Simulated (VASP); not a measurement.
Computed with PBE GGA, VASP's PBE PAW potentials (set 64) (plane waves; VASP 6.6.1).

VASP input:

File KPOINTS:
```
Regular mesh
0
Gamma
6 6 1
0 0 0
```

**INCAR**
```
# general
SYSTEM =Pd16N
PREC   =Normal
ENCUT  =400
LREAL  =.FALSE.
LASPH  =.TRUE.

# electronic loop
EDIFF  =1E-6
NELM   =100
NELMIN =4
ALGO   =Normal
LMAXMIX=4

# smearing
ISMEAR =1
SIGMA  =0.1

# functional
GGA    =PE

# output
LWAVE  =.FALSE.
LCHARG =.FALSE.
LORBIT =11
LVHAR  =.TRUE.

# other
LDIPOL =.TRUE.
IDIPOL =3
DIPOL  =0.5 0.5 0.5
```

File POSCAR:
```
Pd16N
1.0
  5.5764177446   0.0000000000   0.0000000000
  2.7882083655   4.8293196726   0.0000000000
  0.0000000000   0.0000000000  21.0208759327
Pd N
16 1
Cartesian
  0.0000000000   0.0000000000   7.1290397348
  2.7882088722   0.0039162388   7.1209227696
  1.3974957452   2.4127017172   7.1209227696
  4.1789214936   2.4127017172   7.1209227696
  1.3944932619   0.8051111495   9.4150182072
  4.1819298901   0.8051111495   9.4150182072
  2.7882113227   3.2191022028   9.4150182072
  5.5764201949   3.2195480582   9.4043665174
  5.5764147875   1.6124500850  11.6785218086
  2.7882059152   1.6097716144  11.6857534755
  6.9681993473   4.0230922157  11.6785218086
  4.1846297217   4.0230922157  11.6785218086
  0.0000000000   0.0000000000  13.8503231904
  5.5764172383   4.8248335920  13.9751681779
  6.9666368675   2.4169028766  13.9751681779
  4.1861981144   2.4169028766  13.9751681779
  0.0000000000   0.0000000000  15.5825899164
```

POTCAR, in this order: Pd N (PBE.64 set). Program: vasp_std. Read from the step before: WAVECAR.

Output of the run:

**OSZICAR**
```
       N       E                     dE             d eps       ncg     rms          rms(c)
DAV:   1    -0.843660821820E+02   -0.84366E+02   -0.85451E-02  2066   0.119E+00    0.173E+00
DAV:   2    -0.930581549522E+02   -0.86921E+01   -0.24623E+01  2090   0.238E+01    0.275E+01
DAV:   3    -0.844742375193E+02    0.85839E+01   -0.11289E+01  2064   0.169E+01    0.476E+00
DAV:   4    -0.843405937474E+02    0.13364E+00   -0.46326E-01  1556   0.330E+00    0.106E+00
DAV:   5    -0.843440237993E+02   -0.34301E-02   -0.64015E-02  1539   0.130E+00    0.910E-01
DAV:   6    -0.843394534340E+02    0.45704E-02   -0.15512E-02  1585   0.651E-01    0.261E-01
DAV:   7    -0.843396843468E+02   -0.23091E-03   -0.41085E-03  1496   0.367E-01    0.237E-01
DAV:   8    -0.843393920625E+02    0.29228E-03   -0.14484E-03  1488   0.214E-01    0.121E-01
DAV:   9    -0.843393548261E+02    0.37236E-04   -0.23618E-04  1502   0.835E-02    0.100E-01
DAV:  10    -0.843393268982E+02    0.27928E-04   -0.45787E-05  1464   0.403E-02    0.767E-02
DAV:  11    -0.843393039442E+02    0.22954E-04   -0.41194E-05  1576   0.353E-02    0.448E-02
DAV:  12    -0.843393046897E+02   -0.74550E-06   -0.27637E-05  1435   0.303E-02    0.389E-02
DAV:  13    -0.843392998258E+02    0.48640E-05   -0.13892E-05  1312   0.187E-02    0.275E-02
DAV:  14    -0.843392992668E+02    0.55896E-06   -0.10615E-05  1207   0.165E-02    0.142E-02
DAV:  15    -0.843392987145E+02    0.55229E-06   -0.30288E-06   925   0.117E-02
   1 F= -.84339299E+02 E0= -.84337434E+02  d E =-.559544E-02
```

File OUTCAR:
```
------------------------ aborting loop because EDIFF is reached ----------------------------------------
  FORCE on cell =-STRESS in cart. coord.  units (eV):
  Direction    XX          YY          ZZ          XY          YZ          ZX
  --------------------------------------------------------------------------------------
  Total       -7.6216174     -7.6216181     -1.7019331      0.0000008      0.0000000     -0.0000000
  in kB      -21.5707706    -21.5707728     -4.8168264      0.0000023      0.0000000     -0.0000000
  external PRESSURE =     -15.9861233 kB  Pullay stress =       0.0000000 kB
  volume of cell :      566.10
      direct lattice vectors                 reciprocal lattice vectors
     5.576417745  0.000000000  0.000000000     0.179326594 -0.103534233  0.000000000
     2.788208366  4.829319673  0.000000000     0.000000000  0.207068504  0.000000000
     0.000000000  0.000000000 21.020875933     0.000000000  0.000000000  0.047571757
 POSITION                                       TOTAL-FORCE (eV/Angst)
 -----------------------------------------------------------------------------------
      0.00000      0.00000      7.12904        -0.000000     -0.000000      0.055230
      2.78821      0.00392      7.12092         0.000000     -0.027747      0.045590
      1.39750      2.41270      7.12092        -0.024030      0.013874      0.045590
      4.17892      2.41270      7.12092         0.024030      0.013874      0.045590
      1.39449      0.80511      9.41502         0.001646      0.000950     -0.056866
      4.18193      0.80511      9.41502        -0.001646      0.000950     -0.056866
      2.78821      3.21910      9.41502         0.000000     -0.001901     -0.056866
      5.57642      3.21955      9.40437         0.000000     -0.000000     -0.033959
      5.57641      1.61245     11.67852         0.000000     -0.011171     -0.044794
      2.78821      1.60977     11.68575         0.000000     -0.000000     -0.004056
      6.96820      4.02309     11.67852         0.009674      0.005586     -0.044794
      4.18463      4.02309     11.67852        -0.009674      0.005586     -0.044794
      0.00000      0.00000     13.85032         0.000000     -0.000000      0.230772
      5.57642      4.82483     13.97517        -0.000000      0.037584      0.045368
      6.96664      2.41690     13.97517         0.032549     -0.018792      0.045368
      4.18620      2.41690     13.97517        -0.032549     -0.018792      0.045368
      0.00000      0.00000     15.58259        -0.000000     -0.000000     -0.215883
 -----------------------------------------------------------------------------------
    total drift:                               -0.000075     -0.000043     -0.007569
  FREE ENERGIE OF THE ION-ELECTRON SYSTEM (eV)
  ---------------------------------------------------
  free  energy   TOTEN  =       -84.3392987145 eV

  energy  without entropy=      -84.3337032728  energy(sigma->0) =      -84.33743357

 total charge

# of ion       s       p       d       tot
------------------------------------------
    1        0.451   0.320   8.485   9.256
    2        0.447   0.320   8.484   9.251
    3        0.447   0.320   8.484   9.251
    4        0.447   0.320   8.484   9.251
    5        0.465   0.438   8.443   9.346
    6        0.465   0.438   8.443   9.346
    7        0.465   0.438   8.443   9.346
    8        0.467   0.433   8.452   9.351
    9        0.472   0.448   8.461   9.381
   10        0.459   0.431   8.466   9.356
   11        0.472   0.448   8.461   9.381
   12        0.472   0.448   8.461   9.381
   13        0.627   0.733   8.403   9.763
   14        0.418   0.314   8.524   9.256
   15        0.418   0.314   8.524   9.256
   16        0.418   0.314   8.524   9.256
   17        1.373   2.029   0.000   3.402
--------------------------------------------------
tot          8.784   8.508 135.541 152.833
```
(Selected blocks of OUTCAR.)

File OUTCAR:
```
 val. band max:        0.9803940694   @ k =   0.5000   0.1667   0.0000

 cond. band min:       0.9965109637   @ k =   0.5000   0.0000   0.0000


 Fermi energy:         0.9937463092

 k-point     1 :       0.0000    0.0000    0.0000
  band No.  band energies     occupation
      1     -13.1175      2.00000
      2      -5.4120      2.00000
      3      -4.7494      2.00000
      4      -4.4460      2.00000
      5      -4.4460      2.00000
      6      -4.3481      2.00000
      7      -3.9173      2.00000
      8      -3.9173      2.00000
      9      -3.8047      2.00000
     10      -3.7732      2.00000
     11      -3.6913      2.00000
     12      -3.6167      2.00000
     13      -3.6167      2.00000
     14      -3.5410      2.00000
     15      -3.5410      2.00000
     16      -3.5389      2.00000
     17      -3.3914      2.00000
     18      -3.3914      2.00000
     19      -3.3030      2.00000
     20      -3.1146      2.00000
     21      -3.1039      2.00000
     22      -3.1039      2.00000
     23      -3.0625      2.00000
     24      -2.5258      2.00000
     25      -2.3602      2.00000
     26      -2.3602      2.00000
     27      -1.8248      2.00000
     28      -1.7773      2.00000
     29      -1.7773      2.00000
     30      -1.7161      2.00000
     31      -1.6488      2.00000
     32      -1.6398      2.00000
     33      -1.6398      2.00000
     34      -1.6082      2.00000
     35      -1.6082      2.00000
     36      -1.4540      2.00000
     37      -1.4540      2.00000
     38      -1.4279      2.00000
     39      -1.4278      2.00000
     40      -1.4026      2.00000
     41      -1.3946      2.00000
     42      -1.2083      2.00000
     43      -1.2083      2.00000
     44      -1.1710      2.00000
     45      -1.1709      2.00000
     46      -0.6958      2.00000
     47      -0.6958      2.00000
     48      -0.5709      2.00000
     49      -0.5641      2.00000
     50      -0.5170      2.00000
     51      -0.5170      2.00000
...
```

The run did not end as a converged relaxation.  At this cut-off the stress carries a Pulay error, which pulls relaxed volumes low.

The cell is a thin slab with vacuum, built from Pd (fcc): (111) face, N adsorbed.
